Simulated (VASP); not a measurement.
Calculation: LDA (Ceperley-Alder, Perdew-Zunger), VASP's LDA PAW potentials (set 64) (plane waves; VASP).

The input files of a VASP run:

File KPOINTS:
```
Automatic mesh
0
Gamma
2 2 1
0 0 0
```

### POSCAR
```
FeI2
1
    4.0662370000     0.0000000000     0.0000000000
   -2.0331180000     3.5214640000     0.0000000000
    0.0000000000     0.0000000000     7.0905880000
Fe I
1 2
Direct
  0.0000000000   0.0000000000   0.0000000000
  0.3333330000   0.6666670000   0.2271600000
  0.6666670000   0.3333330000   0.7728400000
```

**INCAR**
```
! general
SYSTEM =FeI2
PREC   =Accurate
ENCUT  =300   ! plane-wave cut-off (eV)
LREAL  =F   ! projection in real space or not
LASPH  =T   ! aspherical one-centre terms

! electronic loop
EDIFF  =1E-6   ! SCF stop (eV)
NELM   =100   ! most electronic steps
ALGO   =Normal
LMAXMIX=4   ! l cut-off of mixed one-centre charges

! smearing
ISMEAR =0   ! Gaussian
SIGMA  =0.136   ! width (eV)

! spin
ISPIN  =2   ! spin-polarised

! ions
ISIF   =2   ! forces and stress, cell fixed

! output
LWAVE  =F
LCHARG =F
LORBIT =11   ! lm-projected
```

POTCAR, in this order: Fe I (LDA.64 set). Program: vasp_std. The INCAR's line for the spin-polarised start is left out here.

Output of the run:

### OSZICAR
```
       N       E                     dE             d eps       ncg     rms          rms(c)
DAV:   1     0.107746562855E+03    0.10775E+03   -0.62990E+03   136   0.714E+02
DAV:   2    -0.326665548258E+01   -0.11101E+03   -0.10585E+03   148   0.191E+02
DAV:   3    -0.132535172958E+02   -0.99869E+01   -0.98581E+01   192   0.595E+01
DAV:   4    -0.135550254006E+02   -0.30151E+00   -0.30137E+00   176   0.123E+01
DAV:   5    -0.135584330034E+02   -0.34076E-02   -0.34050E-02   175   0.112E+00    0.106E+01
DAV:   6    -0.160943831175E+02   -0.25360E+01   -0.24185E+01   154   0.606E+01    0.317E+01
DAV:   7    -0.122619994637E+02    0.38324E+01   -0.91898E+00   185   0.458E+01    0.706E+00
DAV:   8    -0.123110226838E+02   -0.49023E-01   -0.55416E-01   151   0.496E+00    0.376E+00
DAV:   9    -0.121910865514E+02    0.11994E+00   -0.34078E-01   184   0.821E+00    0.126E+00
DAV:  10    -0.122157594383E+02   -0.24673E-01   -0.75725E-02   205   0.235E+00    0.255E+00
DAV:  11    -0.122021809509E+02    0.13578E-01   -0.16338E-02   171   0.191E+00    0.115E+00
DAV:  12    -0.121974890866E+02    0.46919E-02   -0.81239E-03   195   0.108E+00    0.258E-01
DAV:  13    -0.121976366746E+02   -0.14759E-03   -0.30111E-03   204   0.605E-01    0.266E-01
DAV:  14    -0.121976938428E+02   -0.57168E-04   -0.15936E-04   181   0.101E-01    0.197E-01
DAV:  15    -0.121976462949E+02    0.47548E-04   -0.72103E-05   178   0.115E-01    0.112E-01
DAV:  16    -0.121976178745E+02    0.28420E-04   -0.11101E-04   184   0.147E-01    0.148E-02
DAV:  17    -0.121976169558E+02    0.91873E-06   -0.14317E-05   143   0.226E-02    0.135E-02
DAV:  18    -0.121976165805E+02    0.37527E-06   -0.93298E-07    71   0.615E-03
   1 F= -.12197617E+02 E0= -.12177703E+02  d E =-.398267E-01  mag=     3.8547
```

File OUTCAR:
```
------------------------ aborting loop because EDIFF is reached ----------------------------------------
  FORCE on cell =-STRESS in cart. coord.  units (eV):
  Direction    XX          YY          ZZ          XY          YZ          ZX
  --------------------------------------------------------------------------------------
  Total       -0.8115480     -0.8115477     -3.6049658     -0.0000001      0.0000000      0.0000000
  in kB      -12.8063861    -12.8063822    -56.8870667     -0.0000018      0.0000000      0.0000000
  external PRESSURE =     -27.4999450 kB  Pullay stress =       0.0000000 kB
  volume of cell :      101.53
      direct lattice vectors                 reciprocal lattice vectors
     4.066237000  0.000000000  0.000000000     0.245927623  0.141986366  0.000000000
    -2.033118000  3.521464000  0.000000000     0.000000000  0.283972802  0.000000000
     0.000000000  0.000000000  7.090588000     0.000000000  0.000000000  0.141032027
 POSITION                                       TOTAL-FORCE (eV/Angst)
 -----------------------------------------------------------------------------------
      0.00000      0.00000      0.00000         0.000000      0.000000      0.000000
     -0.00000      2.34764      1.61070        -0.000000      0.000000     -0.646745
      2.03312      1.17382      5.47989         0.000000     -0.000000      0.646745
 -----------------------------------------------------------------------------------
    total drift:                                0.000000     -0.000000      0.000000
  FREE ENERGIE OF THE ION-ELECTRON SYSTEM (eV)
  ---------------------------------------------------
  free  energy   TOTEN  =       -12.1976165805 eV

  energy  without entropy=      -12.1577898620  energy(sigma->0) =      -12.17770322

 total charge

# of ion       s       p       d       tot
------------------------------------------
    1        0.272   0.264   6.093   6.628
    2        1.501   2.787   0.023   4.311
    3        1.501   2.787   0.023   4.311
--------------------------------------------------
tot          3.273   5.838   6.138  15.249

 magnetization (x)

# of ion       s       p       d       tot
------------------------------------------
    1        0.024   0.012   3.231   3.267
    2        0.006   0.159  -0.000   0.165
    3        0.006   0.159  -0.000   0.165
--------------------------------------------------
tot          0.035   0.331   3.230   3.597
```
(Selected blocks of OUTCAR.)

At this cut-off the stress carries a Pulay error, which pulls relaxed volumes low.  The run has a spin-polarised start. With one Fe per cell its order is ferromagnetic, whereas FeI2 is antiferromagnetic in its ground state.

The structure comes from a computed database's FeI2 entry (P-3m1); how it stands against other phases isn't given here. The cell was not relaxed at this level. The k-mesh is coarse (spacing up to 0.89 per Å, 2π included), so the numbers may not be converged in it. The run is one of a series of settings (KPOINTS 2×2×1 Γ-centred mesh against the base run), some of them coarse on purpose.
